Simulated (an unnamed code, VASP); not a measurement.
# SnTeSe: VASP beside the unnamed code

Wanted: the spread between two codes on one cell, functional and k mesh. The cell is taken from a series of runs on this material, whose earlier steps may have relaxed, scaled, displaced or heated it; both programs get it as it stands.

Method: plane waves, with VASP 6.6.1 beside it; PBE, in the unnamed code.

## (1) The structure

The cell holds 3 atoms: 1 Sn, 1 Se and 1 Te. Its edges and angles: a = 4.192 Å, b = 4.043 Å, c = 30.000 Å, α = 90.0°, β = 90.0°, γ = 121.2°. Vacuum lies along c.

## (2) the unnamed code: zone-centre phonons, PBE

The unnamed code runs on its PAW soft_1 files.

Second derivatives magnify differences that forces hide, and they need a tight electronic threshold.

The input, input.yaml:

```yaml
crystal:
  lattice:
    - [4.1922428927, 0.0, 0.0]
    - [-2.0961214463, 3.4577036608, 0.0]
    - [0.0, 0.0, 30.0]
  atoms:
    - { symbol: Sn, position: [0.0020708196, 0.0041416392, 0.3350707584] }
    - { symbol: Se, position: [0.3349971361, 0.6699942723, 0.3862553921] }
    - { symbol: Te, position: [0.6629320443, 0.3258640887, 0.275340516] }
  periodic: [true, true, false]
kpoints:
  mp_grid: { grid: [12, 12, 1] }
hamiltonian:
  xc: pbe
  pseudopotentials: { kind: paw, paw: { folder: soft_1 } }
scf:
  occupations: { method: methfessel_paxton, width: 0.2 }
output:
  eigenvalues: true
phonons:
  method: dfpt
```

Run with:

```
> dft run input.yaml --threads 8 --pin off --max-ram 16384MiB --backend cpu --events-out ev --progress --plain --runs-dir out
```

Numbers of over 12 decimals in the logs are rounded to 6 here.

Log:

```text
zone centre: on kpoints.mp_grid the ground state, and the responses unless they are solved on pairs of k-points, stand on 43 of the mesh's 144 k-points, reduced under 2 symmetry operations, with k and −k counted as one. Each operation leaves every solved displacement unchanged or reverses it
Engine: dft, x86_64-unknown-linux-gnu
Pseudopotentials: kind: paw
Pseudopotential: Sn, paw, valence charge 14, recommended cutoff 420 eV (normal), soft_1/Sn.paw
Pseudopotential: Se, paw, valence charge 16, recommended cutoff 420 eV (normal), soft_1/Se.paw
Pseudopotential: Te, paw, valence charge 16, recommended cutoff 420 eV (normal), soft_1/Te.paw
Functional definition: PBE
  parameter kappa = 0.804
  parameter beta = 0.066725
  exchange = pbe_x(kappa = kappa, mu = beta*pi^2/3)
  correlation = pbe_c(beta = beta)
Crystal: 3 atoms, lattice volume = 434.866 Å³
Basis set: ecut = 420 eV, 8441 PW (Γ), exchange–correlation on 60×60×432 points (8 copies of the dense FFT grid, shifted against one another)
Bands: 28, of which v1, the nominal top of the filled ones, is band 23 counted from 1 (22 counted from 0)
Symmetry: 2 space group operations
k-points: 43 of 144 (time reversal used)
Non-local potential: Sn, projectors of the file, l = 0: 2, l = 1: 2, l = 2: 2, l = 3: 1
Non-local potential: Se, projectors of the file, l = 0: 2, l = 1: 2, l = 2: 3, l = 3: 1
Non-local potential: Te, projectors of the file, l = 0: 2, l = 1: 2, l = 2: 2, l = 3: 1
PAW form: soft (Blöchl's): semilocal exchange-correlation on the pseudo side does not see the compensation charge
PAW one-centre angular grid: Sn, 590 points (default); XC on 64 Gauss nodes
PAW one-centre angular grid: Se, 590 points (default); XC on 64 Gauss nodes
PAW one-centre angular grid: Te, 590 points (default); XC on 64 Gauss nodes
Initial density: superposition of atomic densities (neutral atoms: chi_scale 0, normalization atom)
Initial wavefunctions: pseudopotential atomic-orbital guess
Functional: x = pbe(κ = 0.804, μ = 0.219515), c = pbe(β = 0.066725)
iter 1 solved again at ethr=2.11e-3 eV; its pass at ethr=3.10e-3 eV (dr2=9.69e-1 eV) is discarded
SCF iter   1: F=—  HF=-18474.126549 eV  |F-HF|=—  |Δ(HF+E_count)|=         —  Δρ=1.10e-2  dr2=9.79e-1  ethr=2.11e-3  ⟨swp⟩=1.2  Hψ=9443  notcnv=0
preconditioner: auto → LDOS  [metal: Δε(μ)=0.081 eV  Ē_g=8.868 eV  σ=0.200 eV  W_gap=0.32  n_scr=54 (ndim 8)  ℏωp=7.1 eV  f_vac=0.756  D(μ)=0.72/eV (n_scr^D=4)  β→1.0]
SCF iter   2: F=—  HF=-18474.165590 eV  |F-HF|=—  |Δ(HF+E_count)|=   3.90e-2  S|Δr|=    0.00e0  Δρ=8.92e-3  dr2=1.84e0  ethr=2.11e-3  ⟨swp⟩=4.2  Hψ=3055  notcnv=0  defer=10
SCF iter   3: F=—  HF=-18473.926118 eV  |F-HF|=—  |Δ(HF+E_count)|=   2.39e-1  S|Δr|=    0.00e0  Δρ=1.85e-3  dr2=1.04e-1  ethr=2.11e-3  ⟨swp⟩=3.4  Hψ=2157  notcnv=0  defer=15
SCF iter   4: F=—  HF=-18473.918542 eV  |F-HF|=—  |Δ(HF+E_count)|=   7.58e-3  S|Δr|=    0.00e0  Δρ=6.43e-4  dr2=3.02e-3  ethr=2.26e-4  ⟨swp⟩=2.3  Hψ=1817  notcnv=0  defer=15
SCF iter   5: F=—  HF=-18473.917826 eV  |F-HF|=—  |Δ(HF+E_count)|=   7.16e-4  S|Δr|=    0.00e0  Δρ=1.54e-4  dr2=1.57e-4  ethr=6.57e-6  ⟨swp⟩=3.0  Hψ=2336  notcnv=0  defer=15
SCF iter   6: F=—  HF=-18473.917891 eV  |F-HF|=—  |Δ(HF+E_count)|=   6.50e-5  S|Δr|=    0.00e0  Δρ=4.83e-5  dr2=2.01e-5  ethr=3.41e-7  ⟨swp⟩=3.7  Hψ=2731  notcnv=0  defer=15
SCF iter   7: F=—  HF=-18473.917896 eV  |F-HF|=—  |Δ(HF+E_count)|=   5.16e-6  S|Δr|=    0.00e0  Δρ=1.44e-5  dr2=8.81e-7  ethr=4.37e-8  ⟨swp⟩=2.7  Hψ=2244  notcnv=0  defer=15
SCF iter   8: F=—  HF=-18473.917946 eV  |F-HF|=—  |Δ(HF+E_count)|=   5.03e-5  S|Δr|=    0.00e0  Δρ=5.08e-6  dr2=2.71e-7  ethr=1.92e-9  ⟨swp⟩=3.8  Hψ=2726  notcnv=0  defer=15
SCF iter   9: F=—  HF=-18473.917946 eV  |F-HF|=—  |Δ(HF+E_count)|=   1.92e-8  S|Δr|=    0.00e0  Δρ=1.49e-6  dr2=7.64e-9  ethr=5.89e-10  ⟨swp⟩=2.5  Hψ=1991  notcnv=0  defer=15
SCF iter  10: F=—  HF=-18473.917947 eV  |F-HF|=—  |Δ(HF+E_count)|=   5.60e-8  S|Δr|=    0.00e0  Δρ=3.48e-7  dr2=3.28e-10  ethr=1.66e-11  ⟨swp⟩=3.5  Hψ=2453  notcnv=0  defer=15
SCF iter  11: F=—  HF=-18473.917947 eV  |F-HF|=—  |Δ(HF+E_count)|=   9.13e-9  S|Δr|=    0.00e0  Δρ=7.29e-8  dr2=2.28e-11  ethr=1.00e-12  ⟨swp⟩=2.8  Hψ=2151  notcnv=0  defer=15
SCF iter  12: F=-18473.917947 eV  HF=-18473.917947 eV  |F-HF|=1.24e-10  |Δ(HF+E_count)|=  4.29e-10  S|Δr|=    0.00e0  Δρ=1.93e-8  dr2=1.10e-12  ethr=1.00e-12  ⟨swp⟩=17.2  Hψ=8503  notcnv=0
SCF 1 converged in 12 iterations: F = -18473.917947 eV  dr2 = 1.10e-12
  greatest PAW one-centre occupation: 1.000 electrons in one spin orbital (limit 2), on the Se atom at site 1 (counted from 0), in its partial waves of l = 2
DFPT response loops at Γ: preconditioner auto → none (partly filled bands, converged f_vac=0.761); β = 0.50; Broyden in place of MSR1
SCF converged after 12 iterations
Stability not checked: this state was not tested for a lower state beside it, because cold or Methfessel-Paxton smearing, or corrected tetrahedra, fill the levels in a way that the test cannot read (fill_not_monotonic; see scf.lower_state_search)
Free energy (F): -18473.917947 eV
Harris-Foulkes:  -18473.917947 eV  (|F-HF|=1.24e-10)
Internal energy: -18473.918686 eV  (E = F + TS)
E sigma→0 (E₀):  -18473.918131 eV
Entropy (-TS):   0.000740 eV (0.247 meV/atom)
Fermi energy:    -5.435703 eV
--- Per-component energies (eV) ---
  E_band       = -1376.700177
  E_kinetic    = 448.151396
  E_local      = -82198.359530  (includes V_loc(G=0)·N_el)
  E_nonlocal   = -143.473897
  E_hartree    = 40848.434789
  E_xc         = -331.079772
  E_vxc        = -269.455364  (∫ρ·V_xc dr)
  E_paw        = -11172.481740  (= ΣΔE_a)
  E_vpaw       = -910.432400  (= ΣTr[D̂ρ^β])
  E_aug_tail   = 0.000023  (compensation charges beyond the density's cutoff)
  E_ewald      = 34074.890044
  E_smearing   = 0.000740  (= −TS)
  E_closure    = 0.000000  (closes the sum)
  Σ components = -18473.917947   (vs F -18473.917947, Δ=0.00e0)
--- Band table (eV; the first three rows and the last of 43) ---
  k-point 0: bands = [... 19 lower, -6.6517, -6.4582, -5.6241, -5.3673, -4.8625, -2.9758, -2.0719 (-2.0719°), -1.7260, ... 1 higher]
  k-point 1: bands = [... 19 lower, -6.8105, -6.6453, -5.8830, -5.6405, -4.4858, -2.7205, -1.9175 (-1.9175°), -1.7071, ... 1 higher]
  k-point 2: bands = [... 19 lower, -7.1667, -6.7212, -6.5783, -5.7267, -4.2393, -2.6310, -1.5551 (-1.5551°), -1.1455, ... 1 higher]
  k-point 42: bands = [... 19 lower, -8.7160, -8.0759, -6.8270, -6.1125, -4.2823, -1.5349, -0.6869, -0.2688, ... 1 higher]
  ° read free of the cell's end (the report's vacuum.weakly_bound_levels)
--- Phonons (Γ-DFPT): 9 representative perturbations + reference, on 43 of 144 k-points (Σ response iterations 33) ---
  k mesh reduced under 2 symmetry operations, with k and −k counted as one. Each operation leaves every solved displacement unchanged or reverses it
  ASR residual: 1.526e-4 → 0.000e0 eV/Å²; symmetrization residual: 2.329e-5 eV/Å²
  ASR residual per site (eV/Å²): 1.53e-4 8.80e-5 5.52e-5
  Γ frequencies (cm⁻¹): 0.00 0.00 0.00 73.57 80.21 97.42 118.47 131.47 201.66
  non-analytic LO–TO correction: not included (Born effective charges unavailable; polar crystals: no LO–TO splitting at Γ)
```

The job ended after 57 s (8 threads of AMD EPYC 7B13 (Zen 3), shared host; peak memory 2.4 GiB).

(Part 1 of 2 ends here.)

[Lines on the potential files, build, host, timing and source positions are cut from VASP's logs without a mark.]

[Logs are printed without paths, hosts, clocks, repeated set-up lines and the standing remarks that a program may print on its own settings, such as how far it seeks lower states.]

[Hosts, paths, dates, database ids (printed as entryN), source tags and the programs' standing remarks are cut or masked in the printed files.]

[VASP runs that did not converge can be left out without a line of their own.]
